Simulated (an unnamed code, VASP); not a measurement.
# AlP: VASP beside the unnamed code

Aim: how closely do two programs agree when they are given the same cell, functional and k mesh? The cell is taken from a series of runs on this material, whose earlier steps may have relaxed, scaled, displaced or heated it; both programs get it as it stands.

Calculated with the unnamed code; plane waves, with VASP 6.6.1 beside it; HSE06.

### 1. Set-up

Symmetry: F-43m, No. 216, cubic system. Conventional cell: a = 5.542 Å, b = 5.542 Å, c = 5.542 Å, α = 90.00°, β = 90.00°, γ = 90.00°. Nearest to P lie 4 Al at 2.40 Å. Nearest to Al lie 4 P at 2.40 Å. Farther neighbours are not listed.

### 2. The unnamed code: single point, HSE06

The unnamed code runs on its PAW soft_1 files.

With cell and atoms fixed, the geometry can't cause a difference; cores, projectors, grids and the points listed under the comparison can.

File input.yaml:

```yaml
crystal:
  lattice:
    - [0.0, 2.7710920293, 2.7710920293]
    - [2.7710920293, 0.0, 2.7710920293]
    - [2.7710920293, 2.7710920293, 0.0]
  atoms:
    - { symbol: P, position: [0.75, 0.75, 0.75] }
    - { symbol: Al, position: [0.0, 0.0, 0.0] }
kpoints:
  mp_grid: { grid: [6, 6, 6] }
scf:
  occupations: { method: fermi_dirac, width: 0.02 }
hamiltonian:
  xc: hse06
  pseudopotentials: { kind: paw, paw: { folder: soft_1 } }
basis:
  ecutwfc: 600
output:
  forces: true
  stress: true
  write_density: true
  write_potential: true
  elf: true
  volumetric_format: npy
```

Command:

```sh
> dft run input.yaml --threads 8 --pin off --max-ram 18432MiB --backend cpu --events-out ev --progress --plain --runs-dir out
```

Numbers of over 12 decimals in the logs are rounded to 6 here.

The program printed:

```text
Warning: output.stress: scf.convergence.dr2_threshold = 1e-7 eV (the SCF's general default) is looser than the 2e-10 eV advised for a printed stress (1e-10 eV for each atom of the cell: 2). What an SCF threshold leaves in a stress goes as its square root, and in the free energy as the threshold itself, and one threshold admits the most on a small cell: [figures from the program's tests cut] Set scf.convergence.dr2_threshold to 2e-10 eV or tighter. The threshold is an SCF's pass mark: one that does not reach it within its budget of iterations ends unconverged, or closes short of it on a stop that the run arms, and scf.convergence.dr2_threshold's page says what that costs each kind of run
Warning: output.stress: scf.exx.energy_threshold = 1e-6 eV is looser than the 2e-8 eV advised for a stress under a hybrid functional (1e-8 eV for each atom of the cell: 2). Every SCF of the exchange loop can meet its threshold on dr2 while the loop round them stops early: no threshold on dr2 bounds what that leaves in the stress. Set scf.exx.energy_threshold to 2e-8 eV or tighter. The threshold is the loop's pass mark: a loop that does not reach it within its budget of cycles ends unconverged, and scf.exx.energy_threshold's page has the law
Engine: dft, aarch64-unknown-linux-gnu
Pseudopotentials: kind: paw
Pseudopotential: P, paw, valence charge 5, recommended cutoff 420 eV (normal), soft_1/P.paw
Pseudopotential: Al, paw, valence charge 3, recommended cutoff 420 eV (normal), soft_1/Al.paw
Functional definition: HSE06
  parameter a = 0.25
  parameter omega = 0.11/bohr
  exchange = pbe_x - a*pbe_x_sr(omega) + a*exact_x_sr(omega)
  correlation = pbe_c
Crystal: 2 atoms, lattice volume = 42.558 Å³
Basis set: ecut = 600 eV, 1411 PW (Γ), exchange–correlation on 64×64×64 points (8 copies of the dense FFT grid, shifted against one another)
Bands: 8, of which v1, the nominal top of the filled ones, is band 4 counted from 1 (3 counted from 0)
Symmetry: 24 space group operations
Space group: F-43m (ITA 216), of the structure as read, at distance tolerance 3.5e-5 Å
k-points: 16 of 216 (time reversal used)
Non-local potential: P, projectors of the file, l = 0: 2, l = 1: 2, l = 2: 1
Non-local potential: Al, projectors of the file, l = 0: 2, l = 1: 2, l = 2: 1
PAW form: soft (Blöchl's): semilocal exchange-correlation on the pseudo side does not see the compensation charge
PAW frozen core: P, regenerated for the run's functional, and the local potential with it (the file was generated under x = pbe(κ = 0.804, μ = 0.219515), c = pbe(β = 0.066725))
PAW frozen core: Al, regenerated for the run's functional, and the local potential with it (the file was generated under x = pbe(κ = 0.804, μ = 0.219515), c = pbe(β = 0.066725))
PAW one-centre angular grid: P, 110 points (default); XC on 64 Gauss nodes
PAW one-centre angular grid: Al, 110 points (default); XC on 64 Gauss nodes
Initial density: superposition of atomic densities (chi_scale 0.1, normalization cell, long waves kept (reshape's long-wave potential 0.00 eV rms))
Initial wavefunctions: pseudopotential atomic-orbital guess
Functional: x = pbe(κ = 0.804, μ = 0.219515), c = pbe(β = 0.066725), warm-up for x = pbe(κ = 0.804, μ = 0.219515) + 0.25 (exact − pbe) at short range (hse, ω = 0.207870 Å⁻¹), c = pbe(β = 0.066725); HSE06 as pw.x's `hse` composes it (authors' and Libxc's form: `xc: wpbeh`)
SCF iter   1: F=—  HF=-1294.679185 eV  |F-HF|=—  |Δ(HF+E_count)|=         —  Δρ=4.28e-2  dr2=1.03e0  ethr=1.00e-1  ⟨swp⟩=5.0  Hψ=479  notcnv=0
preconditioner: auto → none  [insulator: Δε(μ)=2.203 eV  Ē_g=10.005 eV  σ=0.020 eV  W_gap=1.00  n_scr=8 (ndim 8)  ℏωp=16.1 eV  f_vac=0.000  D(μ)=0.00/eV (n_scr^D=0)]
iter 2 solved again at ethr=1.24e-3 eV; its pass at ethr=1.29e-2 eV (dr2=9.95e-2 eV) is discarded
SCF iter   2: F=—  HF=-1294.442032 eV  |F-HF|=—  |Δ(HF+E_count)|=   2.37e-1  Δρ=1.82e-2  dr2=9.98e-2  ethr=1.24e-3  ⟨swp⟩=3.4  Hψ=574  notcnv=0  defer=2
SCF iter   3: F=—  HF=-1294.429961 eV  |F-HF|=—  |Δ(HF+E_count)|=   1.21e-2  Δρ=6.13e-3  dr2=1.20e-2  ethr=1.24e-3  ⟨swp⟩=2.1  Hψ=257  notcnv=0
SCF iter   4: F=-1294.429449 eV  HF=-1294.429453 eV  |F-HF|=3.81e-6  |Δ(HF+E_count)|=   5.08e-4  Δρ=4.27e-4  dr2=9.24e-5  ethr=1.50e-4  ⟨swp⟩=3.2  Hψ=282  notcnv=0  defer=9
SCF 1 stopped early in 4 iterations: F = -1294.429449 eV  dr2 = 9.24e-5
  greatest PAW one-centre occupation: 0.772 electrons in one spin orbital (limit 2), on the P atom at site 0 (counted from 0), in its partial waves of l = 0
Initial density: handed on by an earlier stage of this run
Initial wavefunctions: those handed on with the density
Functional: x = pbe(κ = 0.804, μ = 0.219515) + 0.25 (exact − pbe) at short range (hse, ω = 0.207870 Å⁻¹), c = pbe(β = 0.066725); HSE06 as pw.x's `hse` composes it (authors' and Libxc's form: `xc: wpbeh`)
Exchange kernel: α = 0.2500, screened, ω = 0.2079 Å⁻¹, Wigner–Seitz truncation, v(0) = 1046.5319 eV·Å³, q-mesh 6×6×6, nearest image of the exchange supercell L = 23.51 Å, pair-density grid 18×18×18, without the augmentation charges, whose exchange is taken in its separable form by FFT convolution over the k-point mesh (sized by the pseudopotential files, 27×27×27 at the most), smooth part of the exact exchange by density-matrix convolution
Frozen-core exchange: fock
SCF iter   1: F=—  HF=-1295.430790 eV  |F-HF|=—  |Δ(HF+E_count)|=         —  Δρ=2.81e-3  dr2=3.45e-3  ethr=1.16e-5  ⟨swp⟩=6.2  Hψ=617  notcnv=0
preconditioner: auto → none  [insulator: Δε(μ)=2.316 eV  Ē_g=11.170 eV  σ=0.020 eV  W_gap=1.00  n_scr=8 (ndim 8)  ℏωp=16.1 eV  f_vac=0.000  D(μ)=0.00/eV (n_scr^D=0)]
SCF iter   2: F=—  HF=-1295.429397 eV  |F-HF|=—  |Δ(HF+E_count)|=   1.39e-3  Δρ=7.75e-4  dr2=5.07e-4  ethr=1.16e-5  ⟨swp⟩=2.8  Hψ=272  notcnv=0
SCF iter   3: F=—  HF=-1295.431332 eV  |F-HF|=—  |Δ(HF+E_count)|=   1.94e-3  Δρ=3.48e-4  dr2=4.13e-5  ethr=3.50e-6  ⟨swp⟩=3.6  Hψ=313  notcnv=0
SCF iter   4: F=—  HF=-1295.431321 eV  |F-HF|=—  |Δ(HF+E_count)|=   1.11e-5  Δρ=2.46e-5  dr2=5.11e-6  ethr=4.17e-7  ⟨swp⟩=2.2  Hψ=199  notcnv=0
SCF iter   5: F=-1295.431358 eV  HF=-1295.431359 eV  |F-HF|=9.37e-7  |Δ(HF+E_count)|=   3.81e-5  Δρ=6.85e-5  dr2=1.90e-6  ethr=2.10e-9  ⟨swp⟩=4.9  Hψ=490  notcnv=0
SCF 2 stopped early in 5 iterations: F = -1295.431358 eV  dr2 = 1.90e-6
  greatest PAW one-centre occupation: 0.765 electrons in one spin orbital (limit 2), on the P atom at site 0 (counted from 0), in its partial waves of l = 0
hybrid outer 1: dexx = +2.466e-3 eV, tail = 4.53e-6 eV
Exchange kernel: α = 0.2500, screened, ω = 0.2079 Å⁻¹, Wigner–Seitz truncation, v(0) = 1046.5319 eV·Å³, q-mesh 6×6×6, nearest image of the exchange supercell L = 23.51 Å, pair-density grid 18×18×18, without the augmentation charges, whose exchange is taken in its separable form by FFT convolution over the k-point mesh (sized by the pseudopotential files, 27×27×27 at the most), smooth part of the exact exchange by density-matrix convolution
Frozen-core exchange: fock
SCF iter   1: F=—  HF=-1295.431343 eV  |F-HF|=—  |Δ(HF+E_count)|=         —  Δρ=1.06e-5  dr2=4.59e-8  ethr=2.83e-7  ⟨swp⟩=3.1  Hψ=280  notcnv=0
preconditioner: auto → none  [insulator: Δε(μ)=2.348 eV  Ē_g=11.176 eV  σ=0.020 eV  W_gap=1.00  n_scr=8 (ndim 8)  ℏωp=16.1 eV  f_vac=0.000  D(μ)=0.00/eV (n_scr^D=0)]
SCF iter   2: F=-1295.431343 eV  HF=-1295.431343 eV  |F-HF|=6.61e-10  |Δ(HF+E_count)|=   3.77e-9  Δρ=3.65e-6  dr2=3.27e-9  ethr=5.56e-10  ⟨swp⟩=3.7  Hψ=267  notcnv=0
SCF 3 converged in 2 iterations: F = -1295.431343 eV  dr2 = 3.27e-9
  Residual-converged pass: ⟨swp⟩=3.7  Hψ=266  notcnv=0  max |occ|·‖R‖ = 2.4e-6 eV (tolerance 2.4e-6 eV)  dr2=3.29e-9  dr2_onsite=1.29e-10  max |Δocc| = 0.0e0
hybrid outer 2: dexx = +9.937e-9 eV, tail = 6.83e-9 eV, Δε = 6.50e-4 eV (about 7.15e-5 eV left of the loop's levels)
hybrid SCF converged: 2 outer / 7 inner (+4 warm-up), last move |dexx| = 9.94e-9 eV, tail = 6.83e-9 eV
Stability not checked: this state was not tested for a lower state beside it, because the functional holds exact exchange (a hybrid, or Hartree-Fock), whose exchange loop this test does not read (fock_operator; see scf.lower_state_search)
Free energy (F): -1295.431343 eV
Frozen-core exchange: fock
Harris-Foulkes:  -1295.431343 eV  (|F-HF|=6.61e-10)
Internal energy: -1295.431343 eV  (E = F + TS)
E sigma→0 (E₀):  -1295.431343 eV
Fermi energy:    5.317123 eV
--- Per-component energies (eV) ---
  E_band       = -5.061957
  E_kinetic    = 91.135400
  E_local      = -81.220310  (includes V_loc(G=0)·N_el)
  E_nonlocal   = 41.272459
  E_hartree    = 26.010513
  E_xc         = -89.905012
  E_vxc        = -73.492027  (∫ρ·V_xc dr)
  E_exx        = -11.739585  (= α·E_x^exact, valence–valence)
  E_paw        = -1037.100779  (= ΣΔE_a)
  E_vpaw       = -11.299302  (= ΣTr[D̂ρ^β])
  E_aug_tail   = 0.000001  (compensation charges beyond the density's cutoff)
  E_ewald      = -233.763530
  E_core_change = -0.120500  (= ΣΔE_core)
  E_smearing   = -0.000000  (= −TS)
  E_closure    = 0.000000  (closes the sum)
  Σ components = -1295.431343   (vs F -1295.431343, Δ=0.00e0)
--- Forces (eV/Å), atoms counted from 1 ---
  atom   1  P      0.00000000    -0.00000000     0.00000000
  atom   2  Al    -0.00000000     0.00000000     0.00000000
  max |Σ_I F_I| component: 3.70e-17 eV/Å
--- Stress (GPa, compression-positive) ---
       -3.065952      -0.000000      -0.000000
        0.000000      -3.065952       0.000000
        0.000000       0.000000      -3.065952
  P = ⅓ Tr σ = -3.0660 GPa (-30.660 kbar)
--- Band table (eV; the first three rows and the last of 16) ---
  k-point 0: bands = ["-8.3350", "4.1430", "4.1430", "4.1430", "7.9851", "9.5764"]
  k-point 1: bands = ["-8.0170", "2.1789", "3.8931", "3.8931", "8.4530", "10.0247"]
  k-point 2: bands = ["-7.1945", "-0.4640", "3.4977", "3.4977", "7.8802", "10.0968"]
  k-point 15: bands = ["-5.8712", "-1.2565", "1.1267", "1.4027", "8.2435", "9.2757"]
  guard bands above this table: 2 of the run's 8 bands. The solve was not asked for them (output.publish_guard_bands: true or output.eigenvalues: true publishes all)
```

Together with a second run for the bands (not shown), it took 2.3 min on 8 threads of Arm Neoverse V1, shared host.

The column dr2 measures how far the density is from self-consistency, as an energy; F and HF (Harris–Foulkes) agree once it is small.

The run ends at a pressure of -3.07 GPa.

### 3. VASP: single point, HSE06

The same cell, functional, mesh and smearing now go to VASP, with its own data sets.

Lines of VASP's logs that name or quote its potential files are left out.

The run reads the wave functions of an earlier VASP run, which isn't shown here.

File INCAR:

```
SYSTEM = AlP
PREC = Accurate
ENCUT = 400
EDIFF = 1E-06
NELM = 100
ISMEAR = -1
SIGMA = 0.02
LREAL = .FALSE.
ALGO = Normal
LHFCALC = .TRUE.
AEXX = 0.25
GGA = PE
HFSCREEN = 0.208
LASPH = .TRUE.
NBANDS = 10
PRECFOCK = Fast
LORBIT = 11
LWAVE = .FALSE.
LCHARG = .FALSE.
KPAR = 4
ISIF = 2
```

File POSCAR:

```
AlP
1.0
    0.0000000000      2.7710920293      2.7710920293
    2.7710920293      0.0000000000      2.7710920293
    2.7710920293      2.7710920293      0.0000000000
P Al
1 1
Direct
    0.7500000000      0.7500000000      0.7500000000
    0.0000000000      0.0000000000      0.0000000000
```

File KPOINTS:

```
Automatic mesh
0
Gamma
6 6 6
0 0 0
```

PAW data sets: P and Al (PBE family, release 64).

Command:

```sh
> mpirun -np 4 vasp_std
```

The program printed:

```text
[banner, memory and clock lines left out]
running    4 mpi-ranks, on    1 nodes
 distrk:  each k-point on    1 cores,    4 groups
 distr:  one band on    1 cores,    1 groups

 POSCAR found type information on POSCAR P Al
 POSCAR found :  2 types and       2 ions
 LDA part: xc-table for (Slater+PW92), standard interpolation
 found WAVECAR, reading the header
 POSCAR, INCAR and KPOINTS ok, starting setup
 FFT: planning ... GRIDC
 FFT: planning ... GRID_SOFT
 FFT: planning ... GRID
 reading WAVECAR
 the WAVECAR file was read successfully
 initial charge from wavefunction
 entering main loop
       N       E                     dE             d eps       ncg     rms          rms(c)
DAV:   1    -0.119796217644E+02   -0.11980E+02   -0.52636E-01   404   0.371E+00    0.865E+00
DAV:   2    -0.119823413934E+02   -0.27196E-02   -0.74280E-03   372   0.590E-01    0.561E+00
DAV:   3    -0.119817741021E+02    0.56729E-03   -0.27885E-04   396   0.111E-01    0.341E+00
DAV:   4    -0.119815500541E+02    0.22405E-03   -0.56355E-05   364   0.435E-02    0.200E+00
DAV:   5    -0.119814730088E+02    0.77045E-04   -0.20818E-05   368   0.258E-02    0.115E+00
DAV:   6    -0.119814465780E+02    0.26431E-04   -0.68795E-06   372   0.155E-02    0.656E-01
DAV:   7    -0.119814376528E+02    0.89252E-05   -0.22464E-06   338   0.901E-03    0.375E-01
DAV:   8    -0.119814348112E+02    0.28415E-05   -0.67241E-07   202   0.533E-03    0.219E-01
DAV:   9    -0.119814340001E+02    0.81115E-06   -0.37342E-07   174   0.410E-03
   1 F= -.11981434E+02 E0= -.11981434E+02  d E =-.317033E-10
```

OUTCAR, selected parts (step 3):

```text
ion  position               nearest neighbor table
   1  0.750  0.750  0.750-   2 2.40   2 2.40   2 2.40   2 2.40
   2  0.000  0.000  0.000-   1 2.40   1 2.40   1 2.40   1 2.40

  LATTYP: Found a face centered cubic cell.
 ALAT       =     5.5421840586

 Subroutine GETGRP returns: Found 24 space group operations
 (whereof 24 operations were pure point group operations)

The static configuration has the point symmetry T_d .

 Found     16 irreducible k-points:

   k-points           NKPTS =     16   k-points in BZ     NKDIM =    216   number of bands    NBANDS=     10

   dimension x,y,z NGX =    28 NGY =   28 NGZ =   28
   dimension x,y,z NGXF=    56 NGYF=   56 NGZF=   56

   ENCUT  =  400.0 eV  29.40 Ry    5.42 a.u.   6.39  6.39  6.39*2*pi/ulx,y,z

   NELECT =       8.0000    total number of electrons

 k-points in reciprocal lattice and weights: Automatic mesh
   0.00000000  0.00000000  0.00000000       0.005
   0.16666667  0.00000000  0.00000000       0.037
   0.33333333  0.00000000  0.00000000       0.037
   0.50000000  0.00000000  0.00000000       0.019
   0.16666667  0.16666667  0.00000000       0.028
   0.33333333  0.16666667  0.00000000       0.111
   0.50000000  0.16666667  0.00000000       0.111
  -0.33333333  0.16666667  0.00000000       0.111
  -0.16666667  0.16666667  0.00000000       0.056
[...]
-0.33333333  0.33333333  0.16666667       0.111
  -0.33333333  0.50000000  0.16666667       0.056

  exchange ACFDT corr.  =         0.00000000  see jH, gK, PRB 81, 115126

 average (electrostatic) potential at core
       1 -79.4922       2 -71.6368

 E-fermi :   4.1015

 k-point     1 :       0.0000    0.0000    0.0000
  band No.  band energies     occupation
      1      -8.7951      2.00000
      2       3.7073      2.00000
      3       3.7073      2.00000
      4       3.7073      2.00000
      5       7.5248      0.00000
      6       9.1240      0.00000
      7       9.1240      0.00000
      8       9.1240      0.00000
      9      13.6570      0.00000
    ...

 k-point     2 :       0.1667    0.0000    0.0000
  band No.  band energies     occupation
      1      -8.4762      2.00000
      2       1.7337      2.00000
      3       3.4550      2.00000
      4       3.4550      2.00000
      5       7.9950      0.00000
      6       9.5763      0.00000
      7       9.5763      0.00000
      8      10.1095      0.00000
      9      12.9681      0.00000
    ...

 k-point     3 :       0.3333    0.0000    0.0000
  band No.  band energies     occupation
      1      -7.6512      2.00000
      2      -0.9162      2.00000
      3       3.0565      2.00000
      4       3.0565      2.00000
      5       7.4234      0.00000
      6       9.6598      0.00000
      7       9.6598      0.00000
      8      12.4866      0.00000
      9      13.9088      0.00000
    ...

  Total       -0.8641452     -0.8641452     -0.8641452      0.0000000      0.0000000      0.0000000
  in kB      -32.5322776    -32.5322776    -32.5322776      0.0000000      0.0000000      0.0000000
  external PRESSURE =     -32.5322776 kB  Pullay stress =       0.0000000 kB

  energy-cutoff  :      400.00
  volume of cell :       42.56
      direct lattice vectors                 reciprocal lattice vectors
     0.000000000  2.771092029  2.771092029    -0.180434282  0.180434282  0.180434282
     2.771092029  0.000000000  2.771092029     0.180434282 -0.180434282  0.180434282
     2.771092029  2.771092029  0.000000000     0.180434282  0.180434282 -0.180434282

 POSITION                                       TOTAL-FORCE (eV/Angst)
 -----------------------------------------------------------------------------------
      4.15664      4.15664      4.15664        -0.000000      0.000000      0.000000
      0.00000      0.00000      0.00000         0.000000     -0.000000     -0.000000
 -----------------------------------------------------------------------------------
    total drift:                                0.000002     -0.000002     -0.000000

  FREE ENERGIE OF THE ION-ELECTRON SYSTEM (eV)
  ---------------------------------------------------
  free  energy   TOTEN  =       -11.9814340001 eV

  energy  without entropy=      -11.9814340000  energy(sigma->0) =      -11.98143400

 total charge
# of ion       s       p       d       tot
------------------------------------------
    1        1.005   1.584   0.000   2.590
    2        0.446   0.382   0.000   0.828
--------------------------------------------------
tot          1.452   1.966   0.000   3.418

[... 3 further parts left out ...]
```

The run ends at a pressure of -3.25 GPa.

### 4. Side by side

Known differences besides the potentials themselves: exact exchange at q = 0 is treated differently, which shows on coarse meshes; VASP keeps PBE cores, the unnamed code makes them for the functional; the cutoff is 600 eV in the unnamed code and 400 eV in VASP; VASP takes a coarser grid for exact exchange (PRECFOCK = Fast). Total energies have different zeros and are not compared.

The two programs side by side:

| quantity | unnamed code | VASP | difference |
| --- | --- | --- | --- |
| pressure (GPa) | -3.07 | -3.25 | +0.19 |
| gap on the k mesh (eV) | 2.348 | 2.349 | -0.001 |

A gap on the mesh is an upper bound, since the band edges may lie between its points.

### 5. Outcome

```json
{"difference in gap on the k mesh (single point, HSE06)": "-0.0013 eV"}
```

In words: The difference in gap on the k mesh is -0.0013 eV (single point, HSE06), within the 0.08 eV picked in this series as the mark of a large difference. How closely two codes agree says nothing of how well the functional describes the real material.

[Lines on the potential files, build, host, timing and source positions are cut from VASP's logs without a mark.]

[Logs are printed without paths, hosts, clocks, repeated set-up lines and the standing remarks that a program may print on its own settings, such as how far it seeks lower states.]

[Hosts, paths, dates, database ids (printed as entryN), source tags and the programs' standing remarks are cut or masked in the printed files.]

[VASP runs that did not converge can be left out without a line of their own.]
